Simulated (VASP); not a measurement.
All values below come from PBE GGA, VASP's PBE PAW potentials (set 64) (plane waves; VASP 6.6.1).

The input files of a VASP run:

**KPOINTS**
```
Automatic mesh
0
Gamma
15 15 15
0 0 0
```

File POSCAR:
```
Pt
1
    0.0000000000     1.9144230000     1.9595530000
    1.9443220000     0.0000000000     1.9595530000
    1.9443220000     1.9144230000     0.0000000000
Pt
1
Direct
  0.0000000000   0.0000000000   0.0000000000
```

### INCAR
```
SYSTEM = Pt
PREC = Accurate
ENCUT = 400
EDIFF = 1E-6
NELM = 100
ALGO = Normal
LREAL = .FALSE.
LASPH = .TRUE.
ISMEAR = 1
SIGMA = 0.1
GGA = PE
LMAXMIX = 6
LWAVE = .FALSE.
LCHARG = .FALSE.
ISIF = 2
AMIX = 0.2
BMIX = 3.0
IMIX = 1
```

POTCAR, in this order: Pt (PBE.64 set). Program: vasp_std.

Output of the run:

**OSZICAR**
```
       N       E                     dE             d eps       ncg     rms          rms(c)
DAV:   1     0.256369026947E+02    0.25637E+02   -0.47628E+03 10563   0.822E+02
DAV:   2    -0.612767566675E+01   -0.31765E+02   -0.30210E+02  9656   0.160E+02
DAV:   3    -0.640228829417E+01   -0.27461E+00   -0.27051E+00 10871   0.147E+01
DAV:   4    -0.640316203821E+01   -0.87374E-03   -0.87370E-03 10311   0.871E-01
DAV:   5    -0.640316770898E+01   -0.56708E-05   -0.56706E-05 10582   0.642E-02    0.143E+01
DAV:   6    -0.631833644693E+01    0.84831E-01   -0.31803E-02  9888   0.174E+00    0.112E+01
DAV:   7    -0.624604947626E+01    0.72287E-01   -0.24996E-02 10002   0.151E+00    0.884E+00
DAV:   8    -0.618797275392E+01    0.58077E-01   -0.19174E-02  9702   0.130E+00    0.697E+00
DAV:   9    -0.614328378413E+01    0.44689E-01   -0.14538E-02  9615   0.112E+00    0.551E+00
DAV:  10    -0.611002364921E+01    0.33260E-01   -0.10874E-02  9594   0.951E-01    0.436E+00
DAV:  11    -0.608593280863E+01    0.24091E-01   -0.80104E-03  9467   0.803E-01    0.346E+00
DAV:  12    -0.606888345888E+01    0.17049E-01   -0.58180E-03  9491   0.674E-01    0.276E+00
DAV:  13    -0.605706517681E+01    0.11818E-01   -0.41892E-03  9448   0.563E-01    0.220E+00
DAV:  14    -0.604902944245E+01    0.80357E-02   -0.29773E-03  9464   0.469E-01    0.176E+00
DAV:  15    -0.604366572319E+01    0.53637E-02   -0.20984E-03  9527   0.388E-01    0.141E+00
DAV:  16    -0.604015110727E+01    0.35146E-02   -0.14652E-03  9520   0.320E-01    0.113E+00
DAV:  17    -0.603789193738E+01    0.22592E-02   -0.10148E-03  9592   0.263E-01    0.910E-01
DAV:  18    -0.603646963215E+01    0.14223E-02   -0.69701E-04  9726   0.215E-01    0.734E-01
DAV:  19    -0.603559505512E+01    0.87458E-03   -0.47546E-04  9757   0.176E-01    0.593E-01
DAV:  20    -0.603507224006E+01    0.52282E-03   -0.32203E-04 10000   0.143E-01    0.480E-01
DAV:  21    -0.603477073525E+01    0.30150E-03   -0.21672E-04  9914   0.116E-01    0.390E-01
DAV:  22    -0.603460528698E+01    0.16545E-03   -0.14499E-04 10055   0.938E-02    0.317E-01
DAV:  23    -0.603452118481E+01    0.84102E-04   -0.96383E-05 10017   0.757E-02    0.258E-01
DAV:  24    -0.603448403280E+01    0.37152E-04   -0.63750E-05 10197   0.609E-02    0.210E-01
DAV:  25    -0.603447269619E+01    0.11337E-04   -0.41917E-05 10111   0.489E-02    0.172E-01
DAV:  26    -0.603447454570E+01   -0.18495E-05   -0.27447E-05 10288   0.392E-02    0.141E-01
DAV:  27    -0.603448228322E+01   -0.77375E-05   -0.17866E-05 10187   0.313E-02    0.115E-01
DAV:  28    -0.603449189372E+01   -0.96105E-05   -0.11596E-05 10183   0.250E-02    0.946E-02
DAV:  29    -0.603450132168E+01   -0.94280E-05   -0.74851E-06  9891   0.200E-02    0.778E-02
DAV:  30    -0.603450963863E+01   -0.83170E-05   -0.48214E-06  9560   0.159E-02    0.641E-02
DAV:  31    -0.603451654262E+01   -0.69040E-05   -0.30903E-06  8921   0.127E-02    0.529E-02
DAV:  32    -0.603452204693E+01   -0.55043E-05   -0.19750E-06  6956   0.101E-02    0.438E-02
DAV:  33    -0.603452631380E+01   -0.42669E-05   -0.12796E-06  5730   0.815E-03    0.363E-02
DAV:  34    -0.603452955461E+01   -0.32408E-05   -0.82157E-07  5479   0.655E-03    0.302E-02
DAV:  35    -0.603453197690E+01   -0.24223E-05   -0.52383E-07  4738   0.528E-03    0.251E-02
DAV:  36    -0.603453376684E+01   -0.17899E-05   -0.33470E-07  4698   0.428E-03    0.210E-02
DAV:  37    -0.603453507541E+01   -0.13086E-05   -0.21339E-07  4634   0.349E-03    0.175E-02
DAV:  38    -0.603453602625E+01   -0.95085E-06   -0.13703E-07  4614   0.287E-03
   1 F= -.60345360E+01 E0= -.60346983E+01  d E =0.486887E-03
```

### OUTCAR
```
------------------------ aborting loop because EDIFF is reached ----------------------------------------
  FORCE on cell =-STRESS in cart. coord.  units (eV):
  Direction    XX          YY          ZZ          XY          YZ          ZX
  --------------------------------------------------------------------------------------
  Total        1.8389469      1.9838404      1.7283813     -0.0000000      0.0000000      0.0000000
  in kB      201.9699129    217.8834306    189.8265859     -0.0000000      0.0000000      0.0000000
  external PRESSURE =     203.2266431 kB  Pullay stress =       0.0000000 kB
  volume of cell :       14.59
      direct lattice vectors                 reciprocal lattice vectors
     0.000000000  1.914423000  1.959553000    -0.257159051  0.261175299  0.255160233
     1.944322000  0.000000000  1.959553000     0.257159051 -0.261175299  0.255160233
     1.944322000  1.914423000  0.000000000     0.257159051  0.261175299 -0.255160233
 POSITION                                       TOTAL-FORCE (eV/Angst)
 -----------------------------------------------------------------------------------
      0.00000      0.00000      0.00000         0.000000      0.000000      0.000000
 -----------------------------------------------------------------------------------
    total drift:                                0.000000     -0.000000     -0.000000
  FREE ENERGIE OF THE ION-ELECTRON SYSTEM (eV)
  ---------------------------------------------------
  free  energy   TOTEN  =        -6.0345360263 eV

  energy  without entropy=       -6.0350229135  energy(sigma->0) =       -6.03469832
```
(Selected blocks of OUTCAR.)

The crystal is fcc Pt with its cell compressed and strained to face-centred orthorhombic symmetry. The cell was not relaxed at this level, hence the large, anisotropic stress. The run is one of a series of settings (AMIX = 0.2, BMIX = 3.0, IMIX = 1 against the base run), some of them coarse on purpose.
